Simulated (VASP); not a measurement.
# AlGa3As4 (an interface model) in VASP: a series of runs, part 2 of 2

VASP 6.6.1.

**3. Single point, PBEsol**

File INCAR:

```
ALGO = Normal
EDIFF = 1E-6
ENCUT = 520
GGA = PS
ISIF = 2
ISMEAR = 1
LASPH = T
LCHARG = F
LREAL = F
LWAVE = F
NBANDS = 41
NELM = 100
PREC = Accurate
SIGMA = 0.05
```

File KPOINTS:

```
k-points
0
Gamma
  4 4 1
```

File POSCAR:

```
AlGa3As4
1.0
    2.8370490000      2.8370490000      0.0000000000
   -2.8370490000      2.8370490000      0.0000000000
    0.0000000000      0.0000000000     11.3111880000
Ga As Al
3 4 1
Direct
    0.9942690000      0.9819320000      0.0163130000
    0.9592800000      0.0084850000      0.4990480000
    0.5055310000      0.5112800000      0.2597090000
    0.4999260000      0.9998690000      0.1282960000
    0.5075730000      0.0047350000      0.6232980000
    0.9603380000      0.5268010000      0.3677570000
    0.0015590000      0.4677180000      0.8690160000
    0.5032980000      0.4689890000      0.7591430000
```

Potentials or basis: VASP PAW PBE potentials, release 64 (Ga_d, As, Al).

Command:

```console
$ cat potpaw_PBE.64/Ga_d/POTCAR potpaw_PBE.64/As/POTCAR potpaw_PBE.64/Al/POTCAR > POTCAR
$ mpirun -np 1 vasp_std > vasp.out
```

OUTCAR:

```text
EDIFF = 1E-6
   ENCUT = 520
   GGA = PS
   ISIF = 2
   ISMEAR = 1
   LASPH = T
   LREAL = F
   NELM = 100
   PREC = Accurate

 ion  position               nearest neighbor table
   1  0.994  0.982  0.016-   4 2.35   4 2.39   7 2.56   7 2.65
   2  0.959  0.008  0.499-   5 2.29   6 2.44   6 2.56   5 2.61
   3  0.506  0.511  0.260-   6 2.20   4 2.46   6 2.51   4 2.53
   4  0.500  1.000  0.128-   1 2.35   1 2.39   3 2.46   3 2.53
   5  0.508  0.005  0.623-   2 2.29   8 2.41   2 2.61   8 2.64
   6  0.960  0.527  0.368-   3 2.20   2 2.44   3 2.51   2 2.56
   7  0.002  0.468  0.869-   8 2.35   8 2.37   1 2.56   1 2.65
   8  0.503  0.469  0.759-   7 2.35   7 2.37   5 2.41   5 2.64

  LATTYP: Found a simple tetragonal cell.
 ALAT       =     4.0121931729
 C/A-ratio  =     2.8192032418

  Lattice vectors:

 A1 = (   2.8370490000,   2.8370490000,   0.0000000000)
 A2 = (  -2.8370490000,   2.8370490000,   0.0000000000)
 A3 = (   0.0000000000,   0.0000000000,  11.3111880000)

Analysis of symmetry for initial positions (statically):
=====================================================================
 Subroutine PRICEL returns:
 Original cell was already a primitive cell.

 Routine SETGRP: Setting up the symmetry group for a
 simple tetragonal supercell.

 Subroutine GETGRP returns: Found  1 space group operations
 (whereof  1 operations were pure point group operations)
 out of a pool of 16 trial point group operations.

The static configuration has the point symmetry C_1 .

Analysis of symmetry for dynamics (positions and initial velocities):
=====================================================================
 Subroutine PRICEL returns:
 Original cell was already a primitive cell.

 Routine SETGRP: Setting up the symmetry group for a
 simple tetragonal supercell.

 Subroutine GETGRP returns: Found  1 space group operations
 (whereof  1 operations were pure point group operations)
 out of a pool of 16 trial point group operations.

The dynamic configuration has the point symmetry C_1 .

 Subroutine INISYM returns: Found  1 space group operations
 (whereof  1 operations are pure point group operations),
 and found     1 'primitive' translations

----------------------------------------------------------------------------------------

                                     Primitive cell

  volume of cell :     182.0840

  direct lattice vectors                    reciprocal lattice vectors
     2.837049000  2.837049000  0.000000000     0.176239466  0.176239466  0.000000000
    -2.837049000  2.837049000  0.000000000    -0.176239466  0.176239466  0.000000000
     0.000000000  0.000000000 11.311188000     0.000000000  0.000000000  0.088408043

  length of vectors
     4.012193173  4.012193173 11.311188000     0.249240243  0.249240243  0.088408043

  position of ions in fractional coordinates (direct lattice)
     0.994269000  0.981932000  0.016313000
     0.959280000  0.008485000  0.499048000
     0.505531000  0.511280000  0.259709000
     0.499926000  0.999869000  0.128296000
     0.507573000  0.004735000  0.623298000
     0.960338000  0.526801000  0.367757000
     0.001559000  0.467718000  0.869016000
     0.503298000  0.468989000  0.759143000

  ion indices of the primitive-cell ions
[... 44 lines left out ...]
 -0.250000  0.250000  0.000000      2.000000
  0.500000  0.250000  0.000000      2.000000
 -0.250000  0.500000  0.000000      2.000000
  0.500000  0.500000  0.000000      1.000000
   k-points           NKPTS =     10   k-points in BZ     NKDIM =     10   number of bands    NBANDS=     41
   number of dos      NEDOS =    301   number of ions     NIONS =      8
   total plane-waves  NPLWV =  75600
   dimension x,y,z NGX =    30 NGY =   30 NGZ =   84
   dimension x,y,z NGXF=    60 NGYF=   60 NGZF=  168
   ions per type =               3   4   1
   NGX,Y,Z   is equivalent  to a cutoff of  12.43, 12.43, 12.35 a.u.
   NGXF,Y,Z  is equivalent  to a cutoff of  24.86, 24.86, 24.69 a.u.
 SYSTEM =  unknown system
   PREC   = accura    normal or accurate (medium, high low for compatibility)
   ISTART =      0    job   : 0-new  1-cont  2-samecut
   ICHARG =      2    charge: 1-file 2-atom 10-const
   ISPIN  =      1    spin polarized calculation?
   LNONCOLLINEAR =      F non collinear calculations
   LSORBIT =      F    spin-orbit coupling
   LASPH  =      T    aspherical Exc in radial PAW
   ENCUT  =  520.0 eV  38.22 Ry    6.18 a.u.   7.46  7.46 21.03*2*pi/ulx,y,z
   NELM   =    100;   NELMIN=  2; NELMDL= -5     # of ELM steps
   EDIFF  = 0.1E-05   stopping-criterion for ELM
   LREAL  =      F    real-space projection
   EDIFFG = 0.1E-04   stopping-criterion for IOM
   NSW    =      0    number of steps for IOM
   IBRION =     -1    ionic relax: 0-MD 1-quasi-New 2-CG
   NFREE  =      0    steps in history (QN), initial steepest desc. (CG)
   ISIF   =      2    stress and relaxation
   ISYM   =      2    0-nonsym 1-usesym 2-fastsym
   POTIM  = 0.5000    time-step for ionic-motion
   TEBEG  =    0.0;   TEEND  =   0.0 temperature during run
   PSTRESS=    0.0 pullay stress
   NELECT =      62.0000    total number of electrons
   NUPDOWN=      -1.0000    fix difference up-down
   EMIN   =  10.00;   EMAX   =-10.00  energy-range for DOS
   EFERMI =   0.00;   METHOD = LEGACY
   ISMEAR =     1;   SIGMA  =   0.05  broadening in eV -4-tet -1-fermi 0-gaus
   EFERMI_NEDOS =   21; number of points for ismear=-14 and -15
   IALGO  =     38    algorithm
   IMIX   =      4    mixing-type and parameters
     AMIX     =   0.40;   BMIX     =  1.00
     AMIX_MAG =   1.60;   BMIX_MAG =  1.00
  volume/ion in A,a.u.               =      22.76       153.60
  Fermi-wavevector in a.u.,A,eV,Ry     =   1.143180  2.160298 17.780929  1.306861
  Thomas-Fermi vector in A             =   2.279876
   LORBIT       =      0    0 simple, 1 ext, 2 COOP (PROOUT), +10 PAW based schemes
   GGA     = PS    functional components
   LHFCALC =     F    Hartree Fock is set to
   AEXX    =    0.0000 exact exchange contribution
   IVDW    =     0    specifies the selected vdW correction
   LEPSILON=     F    determine dielectric tensor
   LRPA    =     F    only Hartree local field effects (RPA)
 non-spin polarized calculation
 Methfessel and Paxton  Order N= 1 SIGMA  =   0.05
  energy-cutoff  :      520.00
  volume of cell :      182.08
 maximum number of plane-waves:      4963
 NGX is ok and might be reduce to    30
   NGX = 15   NGY = 15   NGZ = 43

 number of electron      61.9999991 magnetization

 Free energy of the ion-electron system (eV)
  ---------------------------------------------------
  ext. energy  EPLUGINS =         0.00000000
  ---------------------------------------------------
  free energy    TOTEN  =       -36.16639427 eV

  energy without entropy =      -36.16657546  energy(sigma->0) =      -36.16645467

 E-fermi :   4.1231     XC(G=0):  -9.5905

 val. band max:        4.0809696431   @ k =   0.0000   0.0000   0.0000
 cond. band min:       4.4565813512   @ k =   0.0000   0.5000   0.0000
 fundamental gap:      0.3756117081
 Fermi energy:         4.1230637537

 k-point     1 :       0.0000    0.0000    0.0000
  band No.  band energies     occupation
      1     -11.3205      2.00000
      2     -11.1690      2.00000
      3     -11.1358      2.00000
      4     -11.1060      2.00000
      5     -11.0811      2.00000
      6     -11.0744      2.00000
[... 429 lines left out ...]
     40       9.2107      0.00000
     41       9.2851      0.00000

------------------------ aborting loop because EDIFF is reached ----------------------------------------

  FORCE on cell =-STRESS in cart. coord.  units (eV):
  Direction    XX          YY          ZZ          XY          YZ          ZX
  --------------------------------------------------------------------------------------
  -------------------------------------------------------------------------------------
  Total        2.4420758      2.6093544      0.8844747      4.5676459      1.0917222     -0.1003499
  in kB       21.4880906     22.9599938      7.7825892     40.1912133      9.6061828     -0.8829893
  external PRESSURE =      17.4102246 kB  Pullay stress =       0.0000000 kB

 VOLUME and BASIS-vectors are now :
 -----------------------------------------------------------------------------
  energy-cutoff  :      520.00
  volume of cell :      182.08
      direct lattice vectors                 reciprocal lattice vectors
     2.837049000  2.837049000  0.000000000     0.176239466  0.176239466  0.000000000
    -2.837049000  2.837049000  0.000000000    -0.176239466  0.176239466  0.000000000
     0.000000000  0.000000000 11.311188000     0.000000000  0.000000000  0.088408043

 POSITION                                       TOTAL-FORCE (eV/Angst)
 -----------------------------------------------------------------------------------
      0.03500      5.60658      0.18452         0.344706      0.146813     -1.788772
      2.69745      2.74560      5.64483         0.719754      1.407005     -0.428156
     -0.01631      2.88474      2.93762        -1.533671     -1.832380     -1.801778
     -1.41836      4.25499      1.45118        -0.405954     -0.102900      0.891688
      1.42658      1.45344      7.05024        -0.608862     -1.771275      0.674252
      1.22997      4.21909      4.15977         2.227761      1.412550      1.804828
     -1.32252      1.33136      9.82960        -0.172185      0.218938      1.890131
      0.09734      2.75843      8.58681        -0.571550      0.521247     -1.242192
 -----------------------------------------------------------------------------------
    total drift:                               -0.000978      0.000797      0.002787

  FREE ENERGIE OF THE ION-ELECTRON SYSTEM (eV)
  ---------------------------------------------------
  free  energy   TOTEN  =       -36.1663942706 eV

  energy  without entropy=      -36.1665754552  energy(sigma->0) =      -36.16645467
```

Wall time 2 min (1 thread of Intel Xeon Platinum 8259CL at 2.50GHz (Skylake/Cascade Lake), shared host); peak memory 0.29 GiB.

What came out:

| Property | Result |
| --- | --- |
| Free energy | -36.1664 eV |
| Pressure | 1.7 GPa |
| Largest force | 3.196 eV/Å |
| Band gap on the k mesh | 0.38 eV (least direct gap 0.40 eV) |

Forces in eV/Å, atoms in the order of the input:
```
Ga   0.345  0.147 -1.789
Ga   0.720  1.407 -0.428
Ga  -1.534 -1.832 -1.802
As  -0.406 -0.103  0.892
As  -0.609 -1.771  0.674
As   2.228  1.413  1.805
As  -0.172  0.219  1.890
Al  -0.572  0.521 -1.242
```

Caveat: the k points lie up to 0.56 Å⁻¹ apart; the PAW data sets were made with another functional, which shifts forces and pressure a little.

**4. Single point, PBEsol**

File INCAR:

```
PREC = Accurate
ENCUT = 520
EDIFF = 1E-6
ISMEAR = -1
SIGMA = 0.05
LREAL = F
LASPH = T
NELM = 100
ALGO = Normal
ISIF = 2
LWAVE = F
LCHARG = T
GGA = PS
LELF = T
LVHAR = T
NBANDS = 41
```

File KPOINTS:

```
regular mesh
0
Gamma
  4 4 1
```

POSCAR is that of step 3.

Command:

```console
$ cat potpaw_PBE.64/Ga_d/POTCAR potpaw_PBE.64/As/POTCAR potpaw_PBE.64/Al/POTCAR > POTCAR
$ mpirun -np 1 vasp_std > vasp.out
```

Wall time 2.3 min (1 thread of Intel Xeon Platinum 8259CL at 2.50GHz (Skylake/Cascade Lake), shared host); peak memory 0.29 GiB.

Results (log left out):

* Free energy: -36.1669 eV
* Pressure: 1.8 GPa
* Largest force: 3.194 eV/Å
* Band gap on the k mesh: 0.38 eV (least direct gap 0.40 eV)

Forces on the atoms (eV/Å):
```
Ga   0.345  0.146 -1.785
Ga   0.720  1.407 -0.426
Ga  -1.533 -1.833 -1.800
As  -0.407 -0.102  0.889
As  -0.609 -1.771  0.672
As   2.227  1.413  1.802
As  -0.173  0.220  1.887
Al  -0.571  0.521 -1.240
```

Stress tensor (GPa, compression positive):
```
 2.16  4.03 -0.09
 4.03  2.31  0.96
-0.09  0.96  0.80
```

Levels at points of the mesh, in eV from the valence-band top:
```
           k point  band 27  band 28  band 29  band 30  band 31  band 32  band 33  band 34  band 35  band 36
(0.00, 0.00, 0.00)    -1.77    -1.69    -0.71    -0.35     0.00     0.40     0.81     1.36     1.42     1.99
(0.50, 0.00, 0.00)    -1.65    -1.53    -1.23    -0.95    -0.85     0.73     1.18     2.63     2.77     3.84
(0.00, 0.50, 0.00)    -1.90    -1.78    -1.41    -1.08    -0.95     0.38     0.85     2.14     2.27     3.52
(0.50, 0.50, 0.00)    -3.48    -2.92    -2.85    -2.76    -2.72     0.88     0.97     1.08     1.78     3.82
```

Caveat: the k points lie up to 0.56 Å⁻¹ apart; the PAW data sets were made with another functional, which shifts forces and pressure a little.
